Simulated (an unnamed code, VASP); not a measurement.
# ZrSeS: VASP beside the unnamed code, part 2 of 2

One calculation is typed for both programs; each brings its own data sets. How far apart do they land? The cell is taken from a series of runs on this material, whose earlier steps may have relaxed, scaled, displaced or heated it; both programs get it as it stands.

VASP 6.6.1 and the unnamed code.

So far: Starting point; VASP: zone-centre phonons, LDA.

## (2) VASP: zone-centre phonons, LDA (continued)

Level of this step: LDA; plane waves and PAW (Zr_sv, S, Se) (VASP).

Numbers of over 12 decimals in the logs are rounded to 6 here.

Parts of OUTCAR (step 2):

```text
ion  position               nearest neighbor table
   1  0.000  0.000  0.335-   2 2.52   2 2.52   2 2.52   3 2.66   3 2.66   3 2.66
   2  0.333  0.667  0.381-   1 2.52   1 2.52   1 2.52
   3  0.667  0.333  0.281-   1 2.66   1 2.66   1 2.66

  LATTYP: Found a hexagonal cell.
 ALAT       =     3.6573243547
 C/A-ratio  =     8.2027179136

 Subroutine GETGRP returns: Found  6 space group operations
 (whereof  6 operations were pure point group operations)

The static configuration has the point symmetry C_3v.

 Found     12 irreducible k-points:

   k-points           NKPTS =     12   k-points in BZ     NKDIM =     12   number of bands    NBANDS=     18

   dimension x,y,z NGX =    28 NGY =   28 NGZ =  224
   dimension x,y,z NGXF=    56 NGYF=   56 NGZF=  448

   ENCUT  =  500.0 eV  36.75 Ry    6.06 a.u.   6.67  6.67 54.70*2*pi/ulx,y,z

   NELECT =      24.0000    total number of electrons

 k-points in reciprocal lattice and weights: Automatic mesh
   0.00000000  0.00000000  0.00000000       0.012
   0.11111111  0.00000000  0.00000000       0.074
   0.22222222 -0.00000000  0.00000000       0.074
   0.33333333 -0.00000000  0.00000000       0.074
   0.44444444 -0.00000000  0.00000000       0.074
   0.11111111  0.11111111  0.00000000       0.074
   0.22222222  0.11111111  0.00000000       0.148
   0.33333333  0.11111111  0.00000000       0.148
   0.44444444  0.11111111  0.00000000       0.074
   0.22222222  0.22222222  0.00000000       0.074
   0.33333333  0.22222222  0.00000000       0.148
   0.33333333  0.33333333  0.00000000       0.025

 average (electrostatic) potential at core
       1 -87.5262       2 -95.1750       3 -67.2386

  Total        0.0426142      0.0426142      0.0445607     -0.0000000      0.0000000     -0.0000000
  in kB        0.1964655      0.1964655      0.2054392     -0.0000000      0.0000000     -0.0000000
  external PRESSURE =       0.1994567 kB  Pullay stress =       0.0000000 kB

  energy-cutoff  :      500.00
  volume of cell :      347.52
      direct lattice vectors                 reciprocal lattice vectors
     3.657324355  0.000000000  0.000000000     0.273423930  0.157861380  0.000000000
    -1.828662177  3.167335801  0.000000000     0.000000000  0.315722760  0.000000000
     0.000000000  0.000000000 30.000000000     0.000000000  0.000000000  0.033333333

 POSITION                                       TOTAL-FORCE (eV/Angst)
 -----------------------------------------------------------------------------------
      0.00000      0.00000     10.04680        -0.000000      0.000000      0.017792
     -0.00000      2.11156     11.42905         0.000000      0.000000      0.010986
      1.82866      1.05578      8.42414         0.000000     -0.000000     -0.028778
 -----------------------------------------------------------------------------------
    total drift:                                0.000000     -0.000000     -0.000060

 MACROSCOPIC STATIC DIELECTRIC TENSOR (including local field effects in DFT)
 ------------------------------------------------------
           4.423112    -0.000000     0.000000
          -0.000000     4.423112     0.000000
          -0.000000     0.000000     1.199275
 ------------------------------------------------------

 PIEZOELECTRIC TENSOR (including local field effects)  for field in x, y, z        (C/m^2)
          XX          YY          ZZ          XY          YZ          ZX
  --------------------------------------------------------------------------------
  x     0.00000    -0.00000     0.00000    -0.00980    -0.00000     0.02747
  y    -0.00980     0.00980    -0.00000    -0.00000     0.02747    -0.00000
  z    -0.00610    -0.00610    -0.01661     0.00000     0.00000     0.00000

 BORN EFFECTIVE CHARGES (including local field effects) (in |e|, cummulative output)
 ---------------------------------------------------------------------------------
 ion    1
    1     7.99379    -0.00000    -0.00000
    2    -0.00000     7.99379     0.00000
    3     0.00000    -0.00000     0.40774
 ion    2
    1    -4.06628     0.00000     0.00000
    2     0.00000    -4.06628    -0.00000
    3     0.00000    -0.00000    -0.23997
 ion    3
    1    -3.92751     0.00000    -0.00000
    2     0.00000    -3.92751     0.00000
    3    -0.00000     0.00000    -0.16777

 Eigenvectors and eigenvalues of the dynamical matrix
 ----------------------------------------------------

   1 f  =    9.697131 THz    60.928871 2PiTHz  323.461475 cm-1    40.104094 meV
             X         Y         Z           dx          dy          dz
      0.000000  0.000000 10.046805     0.000000   -0.000000   -0.571331
     -0.000000  2.111557 11.429051    -0.000000    0.000000    0.815246
      1.828662  1.055779  8.424144     0.000000   -0.000000    0.094630

   2 f  =    6.939589 THz    43.602725 2PiTHz  231.479779 cm-1    28.699822 meV
             X         Y         Z           dx          dy          dz
      0.000000  0.000000 10.046805     0.000000    0.000000    0.471682
     -0.000000  2.111557 11.429051    -0.000000   -0.000000    0.420522
      1.828662  1.055779  8.424144     0.000000    0.000000   -0.775034

   3 f  =    6.872049 THz    43.178356 2PiTHz  229.226872 cm-1    28.420497 meV
             X         Y         Z           dx          dy          dz
      0.000000  0.000000 10.046805    -0.098913    0.239708   -0.000000
     -0.000000  2.111557 11.429051     0.349319   -0.846550   -0.000000
      1.828662  1.055779  8.424144    -0.117001    0.283543    0.000000

   4 f  =    6.872049 THz    43.178356 2PiTHz  229.226872 cm-1    28.420497 meV
             X         Y         Z           dx          dy          dz
      0.000000  0.000000 10.046805    -0.239708   -0.098913    0.000000
     -0.000000  2.111557 11.429051     0.846550    0.349319    0.000000
      1.828662  1.055779  8.424144    -0.283543   -0.117001   -0.000000

   5 f  =    3.597133 THz    22.601455 2PiTHz  119.987452 cm-1    14.876541 meV
             X         Y         Z           dx          dy          dz
      0.000000  0.000000 10.046805    -0.266865    0.646722   -0.000000
     -0.000000  2.111557 11.429051     0.015573   -0.037739   -0.000000
      1.828662  1.055779  8.424144     0.272102   -0.659414   -0.000000

   6 f  =    3.597133 THz    22.601455 2PiTHz  119.987452 cm-1    14.876541 meV
             X         Y         Z           dx          dy          dz
      0.000000  0.000000 10.046805    -0.646722   -0.266865    0.000000
     -0.000000  2.111557 11.429051     0.037739    0.015573   -0.000000
      1.828662  1.055779  8.424144     0.659414    0.272102    0.000000

   7 f/i=    0.000429 THz     0.002693 2PiTHz    0.014295 cm-1     0.001772 meV
             X         Y         Z           dx          dy          dz
      0.000000  0.000000 10.046805     0.000000    0.000000    0.671637
     -0.000000  2.111557 11.429051     0.000000    0.000000    0.398166
      1.828662  1.055779  8.424144     0.000000    0.000000    0.624794

   8 f/i=    0.029482 THz     0.185242 2PiTHz    0.983421 cm-1     0.121929 meV
             X         Y         Z           dx          dy          dz
      0.000000  0.000000 10.046805    -0.645494   -0.163178    0.000000
     -0.000000  2.111557 11.429051    -0.387392   -0.097931    0.000000
      1.828662  1.055779  8.424144    -0.610899   -0.154433    0.000000

   9 f/i=    0.029482 THz     0.185242 2PiTHz    0.983421 cm-1     0.121929 meV
             X         Y         Z           dx          dy          dz
      0.000000  0.000000 10.046805    -0.163178    0.645494   -0.000000
     -0.000000  2.111557 11.429051    -0.097931    0.387392   -0.000000
      1.828662  1.055779  8.424144    -0.154433    0.610899   -0.000000

 MACROSCOPIC STATIC DIELECTRIC TENSOR IONIC CONTRIBUTION
 ------------------------------------------------------
           9.954572    -0.000000    -0.000000
          -0.000000     9.954572    -0.000000
          -0.000000    -0.000000     0.005750
 ------------------------------------------------------

 ELASTIC MODULI CONTR FROM IONIC RELAXATION (kBar)
 Direction    XX          YY          ZZ          XY          YZ          ZX
 --------------------------------------------------------------------------------
 XX        -100.1263    -58.0440   -134.9410      0.0000     55.4017     -0.0000
 YY         -58.0440   -100.1263   -134.9410      0.0000    -55.4017      0.0000
 ZZ        -134.9410   -134.9410   -234.4628      0.0000      0.0000     -0.0000
 XY           0.0000      0.0000      0.0000    -21.0412      0.0000     50.3275
 YZ          55.4017    -55.4017      0.0000      0.0000   -154.0453      0.0000
 ZX          -0.0000      0.0000     -0.0000     50.3275      0.0000   -125.7205
 --------------------------------------------------------------------------------

 PIEZOELECTRIC TENSOR IONIC CONTR  for field in x, y, z        (C/m^2)
          XX          YY          ZZ          XY          YZ          ZX
  --------------------------------------------------------------------------------
  x     0.00000    -0.00000    -0.00000    -0.08570     0.00000    -0.00771
  y    -0.08570     0.08570     0.00000    -0.00000    -0.03735     0.00000
  z     0.00427     0.00427     0.00276    -0.00000     0.00000     0.00000
```

The dielectric response converges more slowly with the mesh than energies do, so tensor and charges may still move on a finer one.

## (3) the unnamed code: zone-centre phonons, LDA

The unnamed code runs on its default PAW (the set named soft_2) files.

The same cell, functional (in two slightly different forms) and mesh now go to the unnamed code, which takes its cutoff from its data sets.

File input.yaml:

```yaml
crystal:
  lattice:
    - [3.6573243547, 0.0, 0.0]
    - [-1.8286621774, 3.1673358011, 0.0]
    - [0.0, 0.0, 30.0]
  atoms:
    - { symbol: Zr, position: [0.0, 0.0, 0.3348934901] }
    - { symbol: S, position: [0.3333333333, 0.6666666667, 0.3809683633] }
    - { symbol: Se, position: [0.6666666667, 0.3333333333, 0.2808048133] }
  periodic: [true, true, false]
kpoints:
  mp_grid: { grid: [9, 9, 1] }
hamiltonian:
  xc: lda
scf:
  occupations: { method: fixed }
output:
  eigenvalues: true
phonons:
  method: dfpt
  dielectric: true
```

On the command line:

```console
> dft run input.yaml --threads 2 --pin off --max-ram 5120MiB --backend cpu --events-out ev --progress --plain --runs-dir out
```

What it wrote:

```text
Warning: phonons.dielectric: true without phonons.rigid_motions: the static dielectric tensor ε⁰ will be withheld (ε∞, Z* and the rows of modes are given); for a crystal or a slab, whose only rigid motions are the translations, set phonons.rigid_motions: translations
Engine: dft, aarch64-unknown-linux-gnu
Pseudopotentials: kind: paw
Pseudopotential: Zr, paw, valence charge 12, recommended cutoff 420 eV (normal), Zr.paw
Pseudopotential: S, paw, valence charge 6, recommended cutoff 420 eV (normal), S.paw
Pseudopotential: Se, paw, valence charge 16, recommended cutoff 420 eV (normal), Se.paw
Functional definition: SPW92
  exchange = slater_x
  correlation = pw_c
Crystal: 3 atoms, lattice volume = 347.519 Å³
Basis set: ecut = 420 eV, 6725 PW (Γ), exchange–correlation on 50×50×432 points (8 copies of the dense FFT grid, shifted against one another)
Bands: 21, of which v1, the nominal top of the filled ones, is band 17 counted from 1 (16 counted from 0)
Symmetry: 6 space group operations
k-points: 25 of 81 (irreducible under 2 space group operations, time reversal used)
Non-local potential: Zr, projectors of the file, l = 0: 3, l = 1: 2, l = 2: 2, l = 3: 2
Non-local potential: S, projectors of the file, l = 0: 2, l = 1: 2, l = 2: 2
Non-local potential: Se, projectors of the file, l = 0: 2, l = 1: 2, l = 2: 3, l = 3: 1
PAW form: soft (Blöchl's): semilocal exchange-correlation on the pseudo side does not see the compensation charge
PAW frozen core: Zr, regenerated for the run's functional, and the local potential with it (the file was generated under x = pbe(κ = 0.804, μ = 0.219515), c = pbe(β = 0.066725))
PAW frozen core: S, regenerated for the run's functional, and the local potential with it (the file was generated under x = pbe(κ = 0.804, μ = 0.219515), c = pbe(β = 0.066725))
PAW frozen core: Se, regenerated for the run's functional, and the local potential with it (the file was generated under x = pbe(κ = 0.804, μ = 0.219515), c = pbe(β = 0.066725))
PAW one-centre angular grid: Zr, 590 points (default); XC on 64 Gauss nodes
PAW one-centre angular grid: S, 110 points (default); XC on 64 Gauss nodes
PAW one-centre angular grid: Se, 590 points (default); XC on 64 Gauss nodes
Initial density: superposition of atomic densities (neutral atoms: chi_scale 0, normalization atom), corrected by the library's trained network
Initial wavefunctions: pseudopotential atomic-orbital guess
Functional: x = slater, c = lda
SCF iter   1: F=—  HF=-10334.507555 eV  |F-HF|=—  |Δ(HF+E_count)|=         —  Δρ=2.90e-3  dr2=7.78e-2  ethr=1.77e-3  ⟨swp⟩=7.0  Hψ=2851  notcnv=0  defer=44
preconditioner: auto → none  [insulator: Δε(μ)=0.528 eV  Ē_g=7.666 eV  n_scr=16 (ndim 8)  ℏωp=8.0 eV  f_vac=0.775  ε∞_Penn≈2.1]
SCF iter   2: F=—  HF=-10334.574247 eV  |F-HF|=—  |Δ(HF+E_count)|=   6.67e-2  Δρ=4.22e-3  dr2=7.26e-1  ethr=2.29e-4  ⟨swp⟩=4.7  Hψ=1243  notcnv=0  defer=50  recentre
SCF iter   3: F=—  HF=-10334.499322 eV  |F-HF|=—  |Δ(HF+E_count)|=   7.49e-2  Δρ=1.80e-3  dr2=2.46e-2  ethr=2.29e-4  ⟨swp⟩=4.2  Hψ=1026  notcnv=0  defer=50
SCF iter   4: F=—  HF=-10334.496891 eV  |F-HF|=—  |Δ(HF+E_count)|=   2.43e-3  Δρ=9.51e-4  dr2=1.45e-3  ethr=7.24e-5  ⟨swp⟩=2.6  Hψ=888  notcnv=0  defer=50
SCF iter   5: F=—  HF=-10334.497054 eV  |F-HF|=—  |Δ(HF+E_count)|=   1.64e-4  Δρ=2.05e-4  dr2=1.02e-4  ethr=4.28e-6  ⟨swp⟩=3.5  Hψ=1160  notcnv=0  defer=50
SCF iter   6: F=—  HF=-10334.497111 eV  |F-HF|=—  |Δ(HF+E_count)|=   5.70e-5  Δρ=3.99e-5  dr2=1.03e-5  ethr=3.01e-7  ⟨swp⟩=3.2  Hψ=874  notcnv=0  defer=49
SCF iter   7: F=—  HF=-10334.497116 eV  |F-HF|=—  |Δ(HF+E_count)|=   4.85e-6  Δρ=1.22e-5  dr2=1.09e-6  ethr=3.03e-8  ⟨swp⟩=3.8  Hψ=1145  notcnv=0  defer=49
SCF iter   8: F=—  HF=-10334.497197 eV  |F-HF|=—  |Δ(HF+E_count)|=   8.10e-5  Δρ=4.69e-6  dr2=7.35e-8  ethr=3.19e-9  ⟨swp⟩=2.9  Hψ=819  notcnv=0  defer=48
SCF iter   9: F=—  HF=-10334.497197 eV  |F-HF|=—  |Δ(HF+E_count)|=   1.15e-7  Δρ=9.96e-7  dr2=2.99e-9  ethr=2.16e-10  ⟨swp⟩=3.1  Hψ=1055  notcnv=0  defer=48
SCF iter  10: F=—  HF=-10334.497197 eV  |F-HF|=—  |Δ(HF+E_count)|=   5.72e-9  Δρ=2.17e-7  dr2=1.52e-10  ethr=8.78e-12  ⟨swp⟩=3.5  Hψ=1087  notcnv=0  defer=48
SCF iter  11: F=-10334.497197 eV  HF=-10334.497197 eV  |F-HF|=1.82e-11  |Δ(HF+E_count)|=  4.89e-10  Δρ=5.41e-8  dr2=2.29e-11  ethr=1.00e-12  ⟨swp⟩=19.4  Hψ=4683  notcnv=0
SCF 1 converged in 11 iterations: F = -10334.497197 eV  dr2 = 2.29e-11
  greatest PAW one-centre occupation: 1.000 electrons in one spin orbital (limit 2), on the Se atom at site 2 (counted from 0), in its partial waves of l = 2
NSCF: frozen V_eff on 2 k-points
DFPT response loops at Γ: preconditioner auto → none (the input reference at scf.mixing.eps_inf says where Resta's filter doesn't serve); β = 0.50; Broyden in place of MSR1
── the response to a field inside a basis, on 12×12×1 k-points: an SCF that follows is theirs, and a resumed run solves both again ──
Bands: 18, of which v1, the nominal top of the filled ones, is band 17 counted from 1 (16 counted from 0)
k-points: 42
Initial density: handed on by an earlier stage of this run
Initial wavefunctions: pseudopotential atomic-orbital guess (no wavefunctions were taken with the density)
Eigensolver: Dense (42 Hₖ)
SCF iter   1: F=—  HF=-10334.494477 eV  |F-HF|=—  |Δ(HF+E_count)|=         —  Δρ=7.73e-5  dr2=3.45e-5  ethr=1.00e-1
preconditioner: auto → none  [insulator: Δε(μ)=0.564 eV  Ē_g=6.190 eV  n_scr=16 (ndim 8)  ℏωp=8.0 eV  f_vac=0.774  ε∞_Penn≈2.7]
SCF iter   2: F=—  HF=-10334.494496 eV  |F-HF|=—  |Δ(HF+E_count)|=   1.88e-5  Δρ=8.41e-5  dr2=2.20e-4  ethr=1.01e-7  recentre
SCF iter   3: F=—  HF=-10334.494473 eV  |F-HF|=—  |Δ(HF+E_count)|=   2.23e-5  Δρ=3.85e-5  dr2=1.97e-5  ethr=1.01e-7
SCF iter   4: F=—  HF=-10334.494471 eV  |F-HF|=—  |Δ(HF+E_count)|=   1.76e-6  Δρ=2.24e-5  dr2=1.25e-6  ethr=5.80e-8
SCF iter   5: F=—  HF=-10334.494471 eV  |F-HF|=—  |Δ(HF+E_count)|=   5.63e-9  Δρ=8.99e-6  dr2=1.05e-7  ethr=3.69e-9
SCF iter   6: F=-10334.494471 eV  HF=-10334.494471 eV  |F-HF|=3.78e-10  |Δ(HF+E_count)|=   2.14e-8  Δρ=1.30e-6  dr2=2.15e-9  ethr=3.09e-10
SCF 1 converged in 6 iterations: F = -10334.494471 eV  dr2 = 2.15e-9
DFPT response loops at Γ: mixed as the last ones told, above
SCF converged after 11 iterations
Free energy (F): -10334.497197 eV
Harris-Foulkes:  -10334.497197 eV  (|F-HF|=1.82e-11)
Internal energy: -10334.497197 eV  (E = F + TS)
E sigma→0 (E₀):  -10334.497197 eV
Fermi energy:    -5.910578 eV
--- Per-component energies (eV) ---
  E_band       = -1010.510586
  E_kinetic    = 561.813741
  E_local      = -58077.009836  (includes V_loc(G=0)·N_el)
  E_nonlocal   = -477.869697
  E_hartree    = 28617.552616
  E_xc         = -361.660373
  E_vxc        = -378.511773  (∫ρ·V_xc dr)
  E_paw        = -5243.977743  (= ΣΔE_a)
  E_vpaw       = 125.961676  (= ΣTr[D̂ρ^β])
  E_aug_tail   = -0.000574  (compensation charges beyond the density's cutoff)
  E_ewald      = 24643.913707
  E_core_change = 2.740961  (= ΣΔE_core)
  E_smearing   = -0.000000  (= −TS)
  E_closure    = 0.000000  (closes the sum)
  Σ components = -10334.497197   (vs F -10334.497197, Δ=0.00e0)
--- Band table (eV; the first three rows and the last of 25) ---
  k-point 0: bands = [... 13 lower, -8.9110, -7.2459, -5.9106, -5.9106, -4.7680, -4.7680, -3.9696, -1.1025]
  k-point 1: bands = [... 13 lower, -8.8437, -7.0389, -6.7581, -6.3282, -4.6869, -4.2838, -3.7246, -1.7104]
  k-point 2: bands = [... 13 lower, -8.7196, -8.2828, -6.8161, -6.7273, -4.9393, -3.6434, -3.3485, -1.9512]
  k-point 24: bands = [... 13 lower, -8.8620, -8.5172, -8.0678, -7.1930, -4.3249, -3.7634, -2.7858, -1.7939]
--- Phonons (Γ-DFPT): 6 representative perturbations + reference, on 25 of 81 k-points (Σ response iterations 27) ---
  k mesh reduced under 2 symmetry operations, with k and −k counted as one. Each operation leaves every solved perturbation unchanged. A smaller set is not considered because the run solves the response to a homogeneous field
  ASR residual: 7.462e-5 → 0.000e0 eV/Å²; symmetrization residual: 1.666e-5 eV/Å²
  ASR residual per site (eV/Å²): 7.46e-5 2.62e-5 3.40e-5
  Γ frequencies (cm⁻¹): 0.00 0.00 0.00 118.36 118.36 228.83 228.83 231.05 323.78
  ε∞ (high-frequency dielectric tensor):
        3.919882    -0.000000    -0.000000
       -0.000000     3.919882    -0.000000
       -0.000000    -0.000000     1.166084
  α∞ (the layer's polarisability for a field applied outside it; Å, Gaussian; ε∞ is over the cell's 30.000 Å):
        6.970705    -0.000000    -0.000000
       -0.000000     6.970705    -0.000000
       -0.000000    -0.000000     0.396496
  ε⁰ (static dielectric tensor): not given — the deck does not say what the cell's rigid motions are, and on a molecule in a box or a wire the rigid rotations would enter the sum over the modes at Γ. For a crystal or a slab, whose only rigid motions are the translations, set phonons.rigid_motions: translations.
  Born effective charges Z* (e; rows j = field, columns β = displacement):
    site 0:
         7.41930   -0.00000   -0.00000
        -0.00000    7.41930   -0.00000
        -0.00000   -0.00000    0.33987
    site 1:
        -3.81330    0.00000    0.00000
         0.00000   -3.81330    0.00000
         0.00000    0.00000   -0.19918
    site 2:
        -3.60601    0.00000    0.00000
         0.00000   -3.60601    0.00000
         0.00000    0.00000   -0.14069
  Z* charge neutrality: 2.792e-3 e pre-enforcement
  solved inside a basis spanned on kpoints, on 12×12×1 k-points transformed towards the longest dipole: ε∞ is read to err by 1.4e-2, Z* by 5.5e-2 e (field_mesh: kpoints solves on kpoints); Z* is corrected for what the basis lacks
  optical modes at Γ without the LO–TO term, one row a degenerate level:
      ω (cm⁻¹)  modes    IR ((D/Å)²/amu)
        118.36      2            34.2661
        228.83      2            22.1028
        231.05      1             0.0047
        323.78      1             0.0589
```

Elapsed: 3 min, on 2 threads of Arm Neoverse V1, shared host; peak memory 1.4 GiB.

## (4) Comparison

Known differences besides the potentials themselves: fixed occupations in the unnamed code, narrow Gaussian smearing in VASP; the unnamed code cuts the interaction across the vacuum, VASP repeats the sheet without a dipole correction; VASP's response is taken on the typed mesh, the unnamed code refines its own for the field response alone; the data sets hold 34 valence electrons in the unnamed code (on its default PAW (the set named soft_2) files) and 24 in VASP; the cutoff is 420 eV in the unnamed code and 500 eV in VASP; VASP's log shows a relativistic correction to its local exchange, the unnamed code's none. Total energies have different zeros and are not compared.

Both answers:

```csv
quantity,unnamed code,VASP,difference
optical mode 1 to 2 (cm⁻¹),118.4,120.0,-1.36 %
optical mode 3 to 4 (cm⁻¹),228.8,229.2,-0.17 %
optical mode 5 (cm⁻¹),231.1,231.5,-0.19 %
optical mode 6 (cm⁻¹),323.8,323.5,+0.10 %
```

Not compared: the dielectric constant (it scales with the vacuum, whose height the programs need not share). Modes are paired by rising frequency, not by their patterns, so a pair may set unlike modes beside each other; they are those without the splitting of longitudinal modes. Where the cell holds vacuum, a pressure given here is an average over it and none of the material.

## (5) What came out

```
r.m.s. difference of the optical zone-centre modes, each program's sorted by frequency (zone-centre phonons, LDA) : 0.99 cm⁻¹
difference in optical mode 1 to 2 (zone-centre phonons, LDA)                                                      : -1.4 %
```

In words: The r.m.s. difference of the optical zone-centre modes, each program's sorted by frequency is 0.99 cm⁻¹ (zone-centre phonons, LDA). The data sets hold unlike numbers of valence electrons (34 in the unnamed code and 24 in VASP), so part of the differences may come from the potentials. Among the rows given in per cent, the largest difference of the zone-centre phonons, LDA pair is in optical mode 1 to 2, -1.4 %. How closely two codes agree says nothing of how well the functional describes the real material.

[Lines on the potential files, build, host, timing and source positions are cut from VASP's logs without a mark.]

[Logs are printed without paths, hosts, clocks, repeated set-up lines and the standing remarks that a program may print on its own settings, such as how far it seeks lower states.]

[Hosts, paths, dates, database ids (printed as entryN), source tags and the programs' standing remarks are cut or masked in the printed files.]

[VASP runs that did not converge can be left out without a line of their own.]
